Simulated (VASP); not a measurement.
These are PBE GGA with D3 dispersion (Becke-Johnson damping), VASP's PBE PAW potentials (set 64) (plane waves; VASP) values and carry that method's errors.

Input for VASP

File POSCAR:
```
Zn atom
1
   12.0000000000     0.0000000000     0.0000000000
    0.0000000000    12.5000000000     0.0000000000
    0.0000000000     0.0000000000    13.0000000000
Zn
1
Direct
  0.0000000000   0.0000000000   0.0000000000
```

### INCAR
```
SYSTEM = Zn atom
PREC = Normal; ENCUT = 520; LREAL = .FALSE.
LASPH = .TRUE.; ISYM = 0
EDIFF = 1E-6; NELM = 200; ALGO = All
LMAXMIX = 4
ISMEAR = 0; SIGMA = 0.01
GGA = PE; IVDW = 12
ISPIN = 2; MAGMOM = 0; NUPDOWN = 0
LWAVE = .FALSE.; LCHARG = .FALSE.; LORBIT = 10
```

### KPOINTS
```
kpoints
0
gamma
 1 1 1
0 0 0
```

POTCAR, in this order: Zn (PBE.64 set). Program: vasp_gam. Read from the step before: WAVECAR.

Output of the run:

### OUTCAR
```
 ion  position               nearest neighbor table
   1  0.000  0.000  0.000-
 Subroutine IBZKPT returns following result:
 Found      1 irreducible k-points:

 Following reciprocal coordinates:
            Coordinates               Weight
  0.000000  0.000000  0.000000      1.000000
   k-points           NKPTS =      1   k-points in BZ     NKDIM =      1   number of bands    NBANDS=     10
   number of dos      NEDOS =    301   number of ions     NIONS =      1
   total plane-waves  NPLWV = 392000
   dimension x,y,z NGX =    70 NGY =   70 NGZ =   80
   dimension x,y,z NGXF=   140 NGYF=  140 NGZF=  160
   ions per type =               1
   PREC   = normal    normal or accurate (medium, high low for compatibility)
   ISTART =      1    job   : 0-new  1-cont  2-samecut
   ICHARG =      0    charge: 1-file 2-atom 10-const
   ISPIN  =      2    spin polarized calculation?
   LNONCOLLINEAR =      F non collinear calculations
   LSORBIT =      F    spin-orbit coupling
   INIWAV =      1    electr: 0-lowe 1-rand  2-diag
   ENCUT  =  520.0 eV  38.22 Ry    6.18 a.u.  22.31 23.24 24.17*2*pi/ulx,y,z
   NELM   =    200;   NELMIN=  2; NELMDL=  0     # of ELM steps
   EDIFF  = 0.1E-05   stopping-criterion for ELM
   LREAL  =      F    real-space projection
...
```

### OSZICAR
```
       N       E                     dE             d eps       ncg     rms           ort
SDA:   1    -0.110293932976E-01   -0.11029E-01    0.00000E+00    10   0.765E-08   0.000E+00
SDA:   2    -0.110294047790E-01   -0.11481E-07   -0.11440E-07    10   0.464E-07  -0.135E-07
   1 F= -.11276345E-01 E0= -.11276345E-01  d E =-.866537E-12  mag=    -0.0000
```

OUTCAR:
```
------------------------ aborting loop because EDIFF is reached ----------------------------------------
 Edisp (eV)   -0.00025
  FORCE on cell =-STRESS in cart. coord.  units (eV):
  Direction    XX          YY          ZZ          XY          YZ          ZX
  --------------------------------------------------------------------------------------
  Total      -0.00493     0.00421     0.00006    -0.00000     0.00000     0.00000
  in kB      -0.00405     0.00346     0.00005    -0.00000     0.00000     0.00000
  external pressure =       -0.00 kB  Pullay stress =        0.00 kB
  volume of cell :     1950.00
      direct lattice vectors                 reciprocal lattice vectors
    12.000000000  0.000000000  0.000000000     0.083333333  0.000000000  0.000000000
     0.000000000 12.500000000  0.000000000     0.000000000  0.080000000  0.000000000
     0.000000000  0.000000000 13.000000000     0.000000000  0.000000000  0.076923077
 POSITION                                       TOTAL-FORCE (eV/Angst)
 -----------------------------------------------------------------------------------
      0.00000      0.00000      0.00000        -0.000001      0.000017     -0.000005
 -----------------------------------------------------------------------------------
    total drift:                               -0.000001      0.000017     -0.000005
  FREE ENERGIE OF THE ION-ELECTRON SYSTEM (eV)
  ---------------------------------------------------
  free  energy   TOTEN  =        -0.0112763451 eV

  energy  without entropy=       -0.0112763451  energy(sigma->0) =       -0.01127635

 total charge

# of ion       s       p       d       tot
------------------------------------------
    1        0.879   0.000   9.739  10.618

 magnetization (x)

# of ion       s       p       d       tot
------------------------------------------
    1       -0.000   0.000   0.000   0.000
```
(Selected blocks of OUTCAR.)

The atom is in its closed-shell ground state, with the 3d and 4s levels full and no moment.

The cell is a free atom in a box.
